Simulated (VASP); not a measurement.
Calculation: PBE GGA with D3 dispersion (Becke-Johnson damping), VASP's PBE PAW potentials (set 64) (plane waves; VASP).

VASP ran on this input.

**INCAR**
```
# general
SYSTEM  = C on Ag
PREC    = Normal
ENCUT   = 450
LREAL   = Auto
LASPH   = .True.
SYMPREC = 1E-4

# electronic loop
EDIFF   = 1E-6
NELM    = 100
NELMIN  = 4
ALGO    = Normal
LMAXMIX = 4

# smearing
ISMEAR  = 1
SIGMA   = 0.1

# functional
GGA     = PE
IVDW    = 12

# output
LWAVE   = .False.
LCHARG  = .False.
LORBIT  = 11
LVHAR   = .True.

# other
LDIPOL  = .True.
IDIPOL  = 3
DIPOL   = 0.5 0.5 0.5
```

### POSCAR
```
C on Ag
1.0
  4.9200000000   0.0000000000   0.0000000000
 -2.4600000000   4.2608450000   0.0000000000
  0.0000000000   0.0000000000  24.9840880000
Ag C
12 8
direct
  0.0000000000   0.0000000000   0.2954398026
  0.3333330000   0.0001549396   0.3907547112
  0.3333330000   0.3327940112   0.4848625228
  0.0000000000   0.0000000000   0.5794941535
  0.3333330000   0.6666670000   0.2954737015
  0.6668219396   0.6666670000   0.3907547112
  0.6672059888   0.0005389888   0.4848625228
  0.3333330000   0.6666670000   0.5788034596
  0.6666670000   0.3333330000   0.2954398026
  0.9998450604   0.3331780604   0.3907547112
  0.9994610112   0.6666670000   0.4848625228
  0.6666670000   0.3333330000   0.5794941535
  0.6666670000   0.3333330000   0.7062785163
  0.4999619093   0.5000789937   0.7064123653
  0.6665499156   0.8332540063   0.7064123653
  0.4999210063   0.9998829156   0.7064123653
  0.1667050907   0.3334500844   0.7064123653
  0.0001170844   0.5000380907   0.7064123653
  0.1667459937   0.8332949093   0.7064123653
  0.0000000000   0.0000000000   0.7062785163
```

File KPOINTS:
```
kpoints
0
Gamma
  6 6 1
```

POTCAR, in this order: Ag C (PBE.64 set). Program: vasp_std. Read from the step before: WAVECAR.

Question: What will the output report for the number of irreducible k-points (NKPTS), largest plane-wave count, number of space-group operations, FFT grid (NGX, NGY, NGZ)?

Answer: 
| Property | Result |
|---|---|
| number of irreducible k-points (NKPTS) | 7 |
| largest plane-wave count | 11409 |
| number of space-group operations | 6 |
| FFT grid (NGX, NGY, NGZ) | 28 × 28 × 140 |

The cell is a stack of two materials on one in-plane lattice.
